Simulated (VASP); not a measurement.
Computed with PBEsol GGA, VASP's PBE PAW potentials (set 64) (plane waves; VASP).

A VASP calculation is set up with these files.

**KPOINTS**
```
kpoints
0
G
  7 7 5
```

**INCAR**
```
SYSTEM = TiAu4
PREC = Accurate
ENCUT = 300
EDIFF = 1E-6
NELM = 100
ALGO = Normal
LREAL = .FALSE.
LASPH = .TRUE.
ISMEAR = 0
SIGMA = 0.272
GGA = PS
LMAXMIX = 6
LWAVE = .FALSE.
LCHARG = .FALSE.
ISIF = 2
```

**POSCAR**
```
TiAu4
1
   -3.2748300000     3.2748300000     1.9818300000
    3.2748300000    -3.2748300000     1.9818300000
    3.2748300000     3.2748300000    -1.9818300000
Ti Au
1 4
Direct
  0.0016540000   0.0083750000   0.0035100000
  0.7704300000   0.5887350000   0.3859600000
  0.2097530000   0.3931140000   0.5947150000
  0.6109360000   0.2160630000   0.8264630000
  0.4072270000   0.7937130000   0.1893520000
```

POTCAR, in this order: Ti_sv Au (PBE.64 set). Program: vasp_std.

Output

### OSZICAR
```
       N       E                     dE             d eps       ncg     rms          rms(c)
DAV:   1     0.375068524151E+03    0.37507E+03   -0.20375E+04  8135   0.121E+03
DAV:   2    -0.352303786713E+01   -0.37859E+03   -0.36885E+03  8829   0.347E+02
DAV:   3    -0.282439818353E+02   -0.24721E+02   -0.24172E+02 10444   0.860E+01
DAV:   4    -0.290510708520E+02   -0.80709E+00   -0.80386E+00 10250   0.152E+01
DAV:   5    -0.290716760952E+02   -0.20605E-01   -0.20590E-01 10650   0.239E+00    0.201E+01
DAV:   6    -0.261665731516E+02    0.29051E+01   -0.14956E+01  9701   0.255E+01    0.999E+00
DAV:   7    -0.262406609183E+02   -0.74088E-01   -0.96811E+00 11314   0.199E+01    0.101E+01
DAV:   8    -0.256515602119E+02    0.58910E+00   -0.19963E+00 10387   0.854E+00    0.433E+00
DAV:   9    -0.256433351752E+02    0.82250E-02   -0.25605E-01 12069   0.234E+00    0.925E-01
DAV:  10    -0.256311446926E+02    0.12190E-01   -0.60492E-02 10567   0.153E+00    0.169E-01
DAV:  11    -0.256315189709E+02   -0.37428E-03   -0.12275E-03  9266   0.229E-01    0.183E-01
DAV:  12    -0.256311107293E+02    0.40824E-03   -0.26807E-03 11457   0.295E-01    0.180E-02
DAV:  13    -0.256311085687E+02    0.21606E-05   -0.61025E-05  8933   0.509E-02    0.728E-03
DAV:  14    -0.256311081695E+02    0.39918E-06   -0.49200E-06  6819   0.115E-02
   1 F= -.25631108E+02 E0= -.25586982E+02  d E =-.882515E-01
```

OUTCAR:
```
------------------------ aborting loop because EDIFF is reached ----------------------------------------
  FORCE on cell =-STRESS in cart. coord.  units (eV):
  Direction    XX          YY          ZZ          XY          YZ          ZX
  --------------------------------------------------------------------------------------
  Total       -2.0473548     -2.1979037     -2.1058736     -0.0376449      0.0958714     -0.2626873
  in kB      -38.5833372    -41.4205003    -39.6861495     -0.7094357      1.8067401     -4.9504630
  external PRESSURE =     -39.8966623 kB  Pullay stress =       0.0000000 kB
  volume of cell :       85.02
      direct lattice vectors                 reciprocal lattice vectors
    -3.274830000  3.274830000  1.981830000     0.000000000  0.152679681  0.252292073
     3.274830000 -3.274830000  1.981830000     0.152679681  0.000000000  0.252292073
     3.274830000  3.274830000 -1.981830000     0.152679681  0.152679681  0.000000000
 POSITION                                       TOTAL-FORCE (eV/Angst)
 -----------------------------------------------------------------------------------
      0.03350     -0.01052      0.01292        -0.365016     -0.048012     -0.125644
      0.66893      1.85897      1.92873         0.079925      0.783031      0.441887
      2.54807      1.34711      0.01616         0.461910      0.022430     -0.244353
      1.41338      3.99967      0.00106        -0.521423     -0.377067      0.083694
      1.88577     -0.64558      2.00480         0.344605     -0.380382     -0.155583
 -----------------------------------------------------------------------------------
    total drift:                               -0.000021     -0.000023     -0.000151
  FREE ENERGIE OF THE ION-ELECTRON SYSTEM (eV)
  ---------------------------------------------------
  free  energy   TOTEN  =       -25.6311081695 eV

  energy  without entropy=      -25.5428566949  energy(sigma->0) =      -25.58698243
```
(Selected blocks of OUTCAR.)

### OUTCAR
```
 val. band max:        9.7137091656   @ k =  -0.1429  -0.1429   0.2000

 cond. band min:       9.7731316733   @ k =  -0.2857  -0.2857   0.2000


 Fermi energy:         9.7397813956

 k-point     1 :       0.0000    0.0000    0.0000
  band No.  band energies     occupation
      1     -47.9796      2.00000
      2     -24.3714      2.00000
      3     -24.3694      2.00000
      4     -24.2787      2.00000
      5      -0.1928      2.00000
      6       3.2682      2.00000
      7       3.2915      2.00000
      8       3.5196      2.00000
      9       3.6530      2.00000
     10       3.7267      2.00000
     11       3.7692      2.00000
     12       3.7854      2.00000
     13       3.8266      2.00000
     14       3.9595      2.00000
     15       4.0090      2.00000
     16       4.5388      2.00000
     17       4.7901      2.00000
     18       5.2152      2.00000
     19       5.2399      2.00000
     20       5.9232      2.00000
     21       5.9830      2.00000
     22       5.9916      2.00000
     23       6.0860      2.00000
     24       6.9141      2.00000
     25       7.0777      2.00000
     26       7.2052      2.00000
     27       9.3712      1.94470
     28      10.0224      0.14176
     29      10.3236      0.00240
     30      10.3510      0.00148
     31      10.8634      0.00000
     32      10.9425      0.00000
     33      12.6078      0.00000

 k-point     2 :       0.1429   -0.0000    0.0000
  band No.  band energies     occupation
      1     -47.9794      2.00000
      2     -24.3713      2.00000
      3     -24.3694      2.00000
      4     -24.2810      2.00000
      5       0.1355      2.00000
      6       3.1029      2.00000
      7       3.2422      2.00000
      8       3.3468      2.00000
      9       3.4864      2.00000
     10       3.5944      2.00000
     11       3.6860      2.00000
     12       3.8549      2.00000
     13       4.0108      2.00000
     14       4.2900      2.00000
     15       4.3503      2.00000
...
```

TiAu4 is a metal here: the "val. band max" and "cond. band min" are only the mesh's nearest levels below and above the Fermi energy, and the space between them is no band gap. At this cut-off the stress carries a Pulay error, which pulls relaxed volumes low.  Unless said otherwise, spin-orbit coupling is left out, though it shifts the bands of the heavy elements here.

The structure comes from a computed database's TiAu4 entry; how it stands against other phases isn't given here. The cell was not relaxed at this level, atoms are displaced from their ideal sites. The run is one of a series of settings (KPOINTS 7×7×5 Γ-centred mesh against the base run), some of them coarse on purpose.
